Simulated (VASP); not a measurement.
Calculation: PBE GGA with spin-orbit coupling, VASP's PBE PAW potentials (set 64) (plane waves; VASP).

The input files of a VASP run:

INCAR:
```
MAGMOM = 24*0
LREAL = F   ! projection in real space or not
LMAXMIX = 4   ! l cut-off of mixed one-centre charges
ALGO = Normal   ! blocked Davidson
NELM = 100   ! most electronic steps
GGA = PE
SYSTEM = In4As4
PREC = Accurate
SIGMA = 0.05   ! width (eV)
ENCUT = 400   ! plane-wave cut-off (eV)
LSORBIT = T
LASPH = T   ! aspherical one-centre terms
EDIFF = 1E-6
LCHARG = F
GGA_COMPAT = F
LWAVE = T
ISMEAR = 0   ! Gaussian
```

POSCAR:
```
In4As4
1
    6.1901337640     0.0000000000     0.0000000000
    0.0000000000     6.1901337640     0.0000000000
    0.0000000000     0.0000000000     6.1901337640
In As
4 4
Direct
  0.0000000000   0.0000000000   0.0000000000
  0.5000000000   0.5000000000   0.0000000000
  0.5000000000   0.0000000000   0.5000000000
  0.0000000000   0.5000000000   0.5000000000
  0.2500000000   0.2500000000   0.2500000000
  0.7500000000   0.7500000000   0.2500000000
  0.7500000000   0.2500000000   0.7500000000
  0.2500000000   0.7500000000   0.7500000000
```

**KPOINTS**
```
Automatic mesh
0
Gamma
4 4 4
0 0 0
```

POTCAR, in this order: In_d As (PBE.64 set). Program: vasp_ncl.

Output

**OUTCAR**
```
 ion  position               nearest neighbor table
   1  0.000  0.000  0.000-   5 2.68   6 2.68   7 2.68   8 2.68
   2  0.500  0.500  0.000-   5 2.68   6 2.68   7 2.68   8 2.68
   3  0.500  0.000  0.500-   5 2.68   6 2.68   7 2.68   8 2.68
   4  0.000  0.500  0.500-   5 2.68   6 2.68   7 2.68   8 2.68
   5  0.250  0.250  0.250-   1 2.68   2 2.68   3 2.68   4 2.68
   6  0.750  0.750  0.250-   1 2.68   2 2.68   3 2.68   4 2.68
   7  0.750  0.250  0.750-   1 2.68   2 2.68   3 2.68   4 2.68
   8  0.250  0.750  0.750-   1 2.68   2 2.68   3 2.68   4 2.68
  LATTYP: Found a simple cubic cell.
 ALAT       =     6.1901337640
 Subroutine PRICEL returns following result:
  LATTYP: Found a face centered cubic cell.
 ALAT       =     6.1901337640
 Subroutine GETGRP returns: Found 24 space group operations
The static configuration has the point symmetry T_d .
The dynamic configuration has the point symmetry T_d .
The overall configuration has the point symmetry T_d .
 Subroutine INISYM returns: Found 24 space group operations
 Subroutine IBZKPT returns following result:
 Found     11 irreducible k-points:

 Following reciprocal coordinates:
            Coordinates               Weight
  0.000000  0.000000  0.000000      1.000000
  0.250000  0.000000  0.000000      6.000000
  0.500000  0.000000  0.000000      3.000000
  0.250000  0.250000  0.000000     12.000000
  0.500000  0.250000  0.000000     12.000000
  0.500000  0.500000  0.000000      3.000000
  0.250000  0.250000  0.250000      4.000000
 -0.250000 -0.250000 -0.250000      4.000000
  0.500000  0.250000  0.250000     12.000000
  0.500000  0.500000  0.250000      6.000000
  0.500000  0.500000  0.500000      1.000000
   k-points           NKPTS =     11   k-points in BZ     NKDIM =     11   number of bands    NBANDS=     86
   number of dos      NEDOS =    301   number of ions     NIONS =      8
   total plane-waves  NPLWV =  64000
   dimension x,y,z NGX =    40 NGY =   40 NGZ =   40
   dimension x,y,z NGXF=    80 NGYF=   80 NGZF=   80
...
```

### OSZICAR
```
       N       E                     dE             d eps       ncg     rms          rms(c)
DAV:   1     0.683893052739E+03    0.68389E+03   -0.26744E+04  1892   0.152E+03
DAV:   2     0.768029735972E+02   -0.60709E+03   -0.58978E+03  1908   0.433E+02
DAV:   3    -0.241196043184E+02   -0.10092E+03   -0.96998E+02  2174   0.198E+02
DAV:   4    -0.317006214474E+02   -0.75810E+01   -0.74707E+01  2240   0.531E+01
DAV:   5    -0.320591257039E+02   -0.35850E+00   -0.35731E+00  2714   0.104E+01    0.910E+00
DAV:   6    -0.311182732756E+02    0.94085E+00   -0.19605E+00  2484   0.143E+01    0.450E+00
DAV:   7    -0.310573113075E+02    0.60962E-01   -0.94109E-01  2826   0.438E+00    0.159E+00
DAV:   8    -0.310562611742E+02    0.10501E-02   -0.66507E-02  2482   0.221E+00    0.111E+00
DAV:   9    -0.310596980287E+02   -0.34369E-02   -0.17296E-02  2546   0.801E-01    0.494E-01
DAV:  10    -0.310605844995E+02   -0.88647E-03   -0.82136E-03  2434   0.956E-01    0.226E-01
DAV:  11    -0.310611558881E+02   -0.57139E-03   -0.21170E-03  2180   0.429E-01    0.387E-02
DAV:  12    -0.310611956743E+02   -0.39786E-04   -0.15881E-04  2586   0.681E-02    0.339E-02
DAV:  13    -0.310612173973E+02   -0.21723E-04   -0.23731E-05  2068   0.201E-02    0.137E-02
DAV:  14    -0.310612270260E+02   -0.96287E-05   -0.28753E-05  2116   0.294E-02    0.256E-03
DAV:  15    -0.310612271000E+02   -0.74039E-07   -0.16675E-06  1632   0.749E-03
   1 F= -.31061227E+02 E0= -.31060786E+02  d E =-.881546E-03  mag=     0.0000    -0.0000    -0.0000
```

**OUTCAR**
```
------------------------ aborting loop because EDIFF is reached ----------------------------------------
  FORCE on cell =-STRESS in cart. coord.  units (eV):
  Direction    XX          YY          ZZ          XY          YZ          ZX
  --------------------------------------------------------------------------------------
  Total       -0.0784999     -0.0784999     -0.0784999      0.0000000      0.0000000     -0.0000000
  in kB       -0.5302486     -0.5302486     -0.5302486      0.0000000      0.0000000     -0.0000000
  external PRESSURE =      -0.5302486 kB  Pullay stress =       0.0000000 kB
  volume of cell :      237.19
      direct lattice vectors                 reciprocal lattice vectors
     6.190133764  0.000000000  0.000000000     0.161547398  0.000000000  0.000000000
     0.000000000  6.190133764  0.000000000     0.000000000  0.161547398  0.000000000
     0.000000000  0.000000000  6.190133764     0.000000000  0.000000000  0.161547398
  FREE ENERGIE OF THE ION-ELECTRON SYSTEM (eV)
  ---------------------------------------------------
  free  energy   TOTEN  =       -31.0612271000 eV

  energy  without entropy=      -31.0603455538  energy(sigma->0) =      -31.06078633

 Ion:    1  E_soc:     -0.0711205

 Ion:    2  E_soc:     -0.0711205

 Ion:    3  E_soc:     -0.0711205

 Ion:    4  E_soc:     -0.0711205

 Ion:    5  E_soc:     -0.0271374

 Ion:    6  E_soc:     -0.0271374

 Ion:    7  E_soc:     -0.0271374

 Ion:    8  E_soc:     -0.0271374
```
(Selected blocks of OUTCAR.)

The cell is a supercell.
